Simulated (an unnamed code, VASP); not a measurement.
# LiAlF4 in two plane-wave programs, part 3 of 3

Wanted: the spread between two codes on one cell, functional and k mesh. The cell is generated by rule, not measured, and may not be a known phase. The cell is taken from a series of runs on this material, whose earlier steps may have relaxed, scaled, displaced or heated it; both programs get it as it stands.

VASP 6.6.1 and the unnamed code.

So far: The structure; the unnamed code: zone-centre phonons, PBEsol; VASP: zone-centre phonons, PBEsol.

## 3. VASP: zone-centre phonons, PBEsol (continued)

Level of this step: PBEsol; plane waves and PAW (Li_sv, Al, F); invented cell (VASP).

Numbers of over 12 decimals in the logs are rounded to 6 here.

OUTCAR, selected parts (step 3):

```text
ion  position               nearest neighbor table
   1  0.500  0.500  0.500-
   2  0.000  0.000  0.000-   3 1.78   4 1.78   4 1.78   3 1.78   5 1.79   6 1.79
   3  0.500  0.000  0.000-   2 1.78   2 1.78
   4  0.000  0.500  0.000-   2 1.78   2 1.78
   5  0.000  0.000  0.295-   2 1.79
   6  0.000  0.000  0.705-   2 1.79

  LATTYP: Found a simple tetragonal cell.
 ALAT       =     3.5663032145
 C/A-ratio  =     1.6992523999

 Subroutine GETGRP returns: Found 16 space group operations
 (whereof 16 operations were pure point group operations)

The static configuration has the point symmetry D_4h.

 Found     30 irreducible k-points:

   k-points           NKPTS =     30   k-points in BZ     NKDIM =     30   number of bands    NBANDS=     23

   dimension x,y,z NGX =    32 NGY =   32 NGZ =   54
   dimension x,y,z NGXF=    64 NGYF=   64 NGZF=  108

   ENCUT  =  750.0 eV  55.12 Ry    7.42 a.u.   7.96  7.96 13.53*2*pi/ulx,y,z

   NELECT =      34.0000    total number of electrons

 k-points in reciprocal lattice and weights: Automatic mesh
   0.00000000  0.00000000  0.00000000       0.007
   0.16666667  0.00000000  0.00000000       0.028
   0.33333333  0.00000000  0.00000000       0.028
   0.50000000  0.00000000  0.00000000       0.014
   0.16666667  0.16666667  0.00000000       0.028
   0.33333333  0.16666667  0.00000000       0.056
   0.50000000  0.16666667  0.00000000       0.028
   0.33333333  0.33333333  0.00000000       0.028
   0.50000000  0.33333333  0.00000000       0.028
[...]
0.50000000  0.33333333  0.50000000       0.028
   0.50000000  0.50000000  0.50000000       0.007

 average (electrostatic) potential at core
       1 -64.5662       2 -77.6877       3 -78.5802       4 -78.5802       5 -77.1924
       6 -77.1924

  Total       -0.0776612     -0.0776612      0.0865557      0.0000000      0.0000000      0.0000000
  in kB       -1.6143667     -1.6143667      1.7992586      0.0000000      0.0000000      0.0000000
  external PRESSURE =      -0.4764916 kB  Pullay stress =       0.0000000 kB

  energy-cutoff  :      750.00
  volume of cell :       77.07
      direct lattice vectors                 reciprocal lattice vectors
     3.566303214  0.000000000  0.000000000     0.280402405  0.000000000  0.000000000
     0.000000000  3.566303214  0.000000000     0.000000000  0.280402405  0.000000000
     0.000000000  0.000000000  6.060049296     0.000000000  0.000000000  0.165015159

[...]
0.00000      0.00000      0.00000        -0.000000     -0.000000      0.000000
      1.78315      0.00000      0.00000        -0.000000     -0.000000      0.000000
      0.00000      1.78315      0.00000        -0.000000     -0.000000      0.000000
      0.00000      0.00000      1.78981        -0.000000      0.000000      0.053660
      0.00000      0.00000      4.27024         0.000000      0.000000     -0.053660
 -----------------------------------------------------------------------------------
    total drift:                                0.000000      0.000000     -0.000000

 Eigenvectors and eigenvalues of the dynamical matrix
 ----------------------------------------------------

   1 f  =   21.641925 THz   135.980224 2PiTHz  721.896908 cm-1    89.503769 meV
             X         Y         Z           dx          dy          dz
      1.783152  1.783152  3.030025     0.000714   -0.000586   -0.000000
      0.000000  0.000000  0.000000     0.397694   -0.326661   -0.000000
      1.783152  0.000000  0.000000    -0.653651   -0.070152   -0.000000
      0.000000  1.783152  0.000000     0.085407    0.536902    0.000000
      0.000000  0.000000  1.789809     0.046979   -0.038588   -0.000000
      0.000000  0.000000  4.270241     0.046979   -0.038588    0.000000

   2 f  =   21.641925 THz   135.980224 2PiTHz  721.896908 cm-1    89.503769 meV
             X         Y         Z           dx          dy          dz
      1.783152  1.783152  3.030025     0.000586    0.000714   -0.000000
      0.000000  0.000000  0.000000     0.326661    0.397694   -0.000000
      1.783152  0.000000  0.000000    -0.536902    0.085407   -0.000000
      0.000000  1.783152  0.000000     0.070152   -0.653651    0.000000
      0.000000  0.000000  1.789809     0.038588    0.046979   -0.000000
      0.000000  0.000000  4.270241     0.038588    0.046979   -0.000000

   3 f  =   18.767051 THz   117.916857 2PiTHz  626.001429 cm-1    77.614250 meV
             X         Y         Z           dx          dy          dz
      1.783152  1.783152  3.030025    -0.000000   -0.000000    0.151375
      0.000000  0.000000  0.000000     0.000000    0.000000   -0.788337
      1.783152  0.000000  0.000000    -0.000000    0.000000    0.001898
      0.000000  1.783152  0.000000     0.000000   -0.000000    0.001898
      0.000000  0.000000  1.789809     0.000000    0.000000    0.421665
      0.000000  0.000000  4.270241    -0.000000   -0.000000    0.421665

   4 f  =   16.111426 THz   101.231075 2PiTHz  537.419323 cm-1    66.631474 meV
             X         Y         Z           dx          dy          dz
      1.783152  1.783152  3.030025    -0.000000   -0.000000    0.000000
      0.000000  0.000000  0.000000     0.000000    0.000000   -0.000000
      1.783152  0.000000  0.000000    -0.000000   -0.000000    0.000000
      0.000000  1.783152  0.000000    -0.000000   -0.000000    0.000000
      0.000000  0.000000  1.789809     0.000000   -0.000000    0.707107
      0.000000  0.000000  4.270241    -0.000000   -0.000000   -0.707107

   5 f  =   11.858585 THz    74.509686 2PiTHz  395.559810 cm-1    49.043144 meV
             X         Y         Z           dx          dy          dz
      1.783152  1.783152  3.030025     0.000000    0.000000   -0.266849
      0.000000  0.000000  0.000000    -0.000000   -0.000000    0.352177
      1.783152  0.000000  0.000000    -0.000000    0.000000   -0.508368
      0.000000  1.783152  0.000000     0.000000   -0.000000   -0.508368
      0.000000  0.000000  1.789809     0.000000    0.000000    0.379399
      0.000000  0.000000  4.270241     0.000000    0.000000    0.379399

   6 f  =    9.798920 THz    61.568430 2PiTHz  326.856788 cm-1    40.525059 meV
             X         Y         Z           dx          dy          dz
      1.783152  1.783152  3.030025     0.067454    0.038295    0.000000
      0.000000  0.000000  0.000000    -0.601892   -0.341710   -0.000000
      1.783152  0.000000  0.000000    -0.273569    0.235191   -0.000000
      0.000000  1.783152  0.000000     0.414269   -0.155312    0.000000
      0.000000  0.000000  1.789809     0.267364    0.151790   -0.000000
      0.000000  0.000000  4.270241     0.267364    0.151790   -0.000000

   7 f  =    9.798920 THz    61.568430 2PiTHz  326.856788 cm-1    40.525059 meV
             X         Y         Z           dx          dy          dz
      1.783152  1.783152  3.030025    -0.038295    0.067454    0.000000
      0.000000  0.000000  0.000000     0.341710   -0.601892    0.000000
      1.783152  0.000000  0.000000     0.155312    0.414269    0.000000
      0.000000  1.783152  0.000000    -0.235191   -0.273569   -0.000000
      0.000000  0.000000  1.789809    -0.151790    0.267364    0.000000
      0.000000  0.000000  4.270241    -0.151790    0.267364   -0.000000

   8 f  =    6.430181 THz    40.402022 2PiTHz  214.487765 cm-1    26.593082 meV
             X         Y         Z           dx          dy          dz
      1.783152  1.783152  3.030025    -0.000000   -0.000000    0.000000
      0.000000  0.000000  0.000000    -0.000000    0.000000    0.000000
      1.783152  0.000000  0.000000    -0.000000    0.000000    0.707107
      0.000000  1.783152  0.000000     0.000000    0.000000   -0.707107
      0.000000  0.000000  1.789809     0.000000   -0.000000    0.000000
      0.000000  0.000000  4.270241    -0.000000   -0.000000    0.000000

   9 f  =    5.504662 THz    34.586809 2PiTHz  183.615745 cm-1    22.765441 meV
             X         Y         Z           dx          dy          dz
      1.783152  1.783152  3.030025     0.101625    0.111917    0.000000
      0.000000  0.000000  0.000000    -0.058087   -0.063970   -0.000000
      1.783152  0.000000  0.000000    -0.060905   -0.568023    0.000000
      0.000000  1.783152  0.000000    -0.515786   -0.067073   -0.000000
      0.000000  0.000000  1.789809     0.290231    0.319624   -0.000000
      0.000000  0.000000  4.270241     0.290231    0.319624   -0.000000

  10 f  =    5.504662 THz    34.586809 2PiTHz  183.615745 cm-1    22.765441 meV
             X         Y         Z           dx          dy          dz
      1.783152  1.783152  3.030025    -0.111917    0.101625    0.000000
      0.000000  0.000000  0.000000     0.063970   -0.058087    0.000000
      1.783152  0.000000  0.000000     0.067073   -0.515786    0.000000
      0.000000  1.783152  0.000000     0.568023   -0.060905   -0.000000
      0.000000  0.000000  1.789809    -0.319624    0.290231    0.000000
      0.000000  0.000000  4.270241    -0.319624    0.290231    0.000000

  11 f  =    4.804141 THz    30.185309 2PiTHz  160.248901 cm-1    19.868323 meV
             X         Y         Z           dx          dy          dz
      1.783152  1.783152  3.030025     0.000000    0.000000    0.000000
      0.000000  0.000000  0.000000    -0.000000   -0.000000    0.000000
      1.783152  0.000000  0.000000    -0.000000   -0.000000   -0.000000
      0.000000  1.783152  0.000000    -0.000000   -0.000000    0.000000
      0.000000  0.000000  1.789809     0.669844   -0.226514    0.000000
      0.000000  0.000000  4.270241    -0.669844    0.226514    0.000000

  12 f  =    4.804141 THz    30.185309 2PiTHz  160.248901 cm-1    19.868323 meV
             X         Y         Z           dx          dy          dz
      1.783152  1.783152  3.030025     0.000000   -0.000000    0.000000
      0.000000  0.000000  0.000000    -0.000000   -0.000000    0.000000
      1.783152  0.000000  0.000000    -0.000000   -0.000000   -0.000000
      0.000000  1.783152  0.000000    -0.000000   -0.000000    0.000000
      0.000000  0.000000  1.789809     0.226514    0.669844    0.000000
      0.000000  0.000000  4.270241    -0.226514   -0.669844    0.000000

  13 f  =    0.074756 THz     0.469706 2PiTHz    2.493591 cm-1     0.309166 meV
             X         Y         Z           dx          dy          dz
      1.783152  1.783152  3.030025    -0.000000   -0.000000    0.209550
      0.000000  0.000000  0.000000    -0.000000   -0.000000    0.490211
      1.783152  0.000000  0.000000    -0.000000   -0.000000    0.427287
      0.000000  1.783152  0.000000    -0.000000   -0.000000    0.427287
      0.000000  0.000000  1.789809    -0.000000   -0.000000    0.418708
      0.000000  0.000000  4.270241    -0.000000   -0.000000    0.418708
    [... 43 further lines ...]
      0.000000  0.000000  1.789809    -0.155915    0.132317    0.000000
      0.000000  0.000000  4.270241    -0.155915    0.132317    0.000000

 ELASTIC MODULI CONTR FROM IONIC RELAXATION (kBar)
 Direction    XX          YY          ZZ          XY          YZ          ZX
 --------------------------------------------------------------------------------
 XX         -53.6567    -53.6567   -222.8144      0.0000     -0.0000      0.0000
 YY         -53.6567    -53.6567   -222.8144      0.0000     -0.0000      0.0000
 ZZ        -222.8144   -222.8144   -925.2581      0.0000     -0.0000      0.0000
 XY           0.0000      0.0000      0.0000      0.0000      0.0000      0.0000
 YZ          -0.0000     -0.0000     -0.0000      0.0000  -1203.1017     -0.0000
 ZX           0.0000      0.0000      0.0000      0.0000     -0.0000  -1265.1288
 --------------------------------------------------------------------------------
```

## 4. Side by side

Known differences besides the potentials themselves: fixed occupations in the unnamed code, narrow Gaussian smearing in VASP; VASP's run holds the zone centre alone; the cutoff is 420 eV in the unnamed code and 750 eV in VASP; the unnamed code makes its cores anew for this functional, VASP keeps those of its PBE data sets. Total energies have different zeros and are not compared.

The two programs side by side:

```
                                                   quantity  unnamed   VASP  difference
optical mode 1 to 2 (imaginary, printed as negative) (cm⁻¹)  -247.0  -247.1        +0.1
     optical mode 3 (imaginary, printed as negative) (cm⁻¹)   -51.8   -53.7        +1.9
                                 optical mode 4 to 5 (cm⁻¹)   162.4   160.2     +1.37 %
                                 optical mode 6 to 7 (cm⁻¹)   184.4   183.6     +0.43 %
                                      optical mode 8 (cm⁻¹)   213.2   214.5     -0.62 %
                                optical mode 9 to 10 (cm⁻¹)   325.8   326.9     -0.32 %
                                     optical mode 11 (cm⁻¹)   392.8   395.6     -0.70 %
                                     optical mode 12 (cm⁻¹)   531.5   537.4     -1.11 %
                                     optical mode 13 (cm⁻¹)   614.2   626.0     -1.88 %
                               optical mode 14 to 15 (cm⁻¹)   706.4   721.9     -2.15 %
```

Modes are paired by rising frequency, not by their patterns, so a pair may set unlike modes beside each other; they are those without the splitting of longitudinal modes.

## 5. Outcome

| Item | Value |
| --- | --- |
| r.m.s. difference of the optical zone-centre modes, each program's sorted by frequency (zone-centre phonons, PBEsol) | 6.7 cm⁻¹ |
| difference in optical mode 14 to 15 (zone-centre phonons, PBEsol) | -2.1 % |

What this shows: The r.m.s. difference of the optical zone-centre modes, each program's sorted by frequency is 6.7 cm⁻¹ (zone-centre phonons, PBEsol). Among the rows given in per cent, the largest difference of the zone-centre phonons, PBEsol pair is in optical mode 14 to 15, -2.1 %. How closely two codes agree says nothing of how well the functional describes the real material.

Wall times of the underlying runs (DFPT phonons, PBEsol, LiAlF4, 6 atoms, k-mesh 6×6×4), on shared hosts:

| program | cutoff | q-mesh | hardware | wall time |
| --- | --- | --- | --- | --- |
| VASP | 750 eV | – | 2 MPI ranks of Intel Xeon Platinum 8375C at 2.90GHz (Ice Lake) | not given |
| unnamed code | 420 eV | 2×2×1 | 8 threads of Arm Neoverse V1 | 36 s |

[Lines on the potential files, build, host, timing and source positions are cut from VASP's logs without a mark.]

[Logs are printed without paths, hosts, clocks, repeated set-up lines and the standing remarks that a program may print on its own settings, such as how far it seeks lower states.]

[Hosts, paths, dates, database ids (printed as entryN), source tags and the programs' standing remarks are cut or masked in the printed files.]

[VASP runs that did not converge can be left out without a line of their own.]
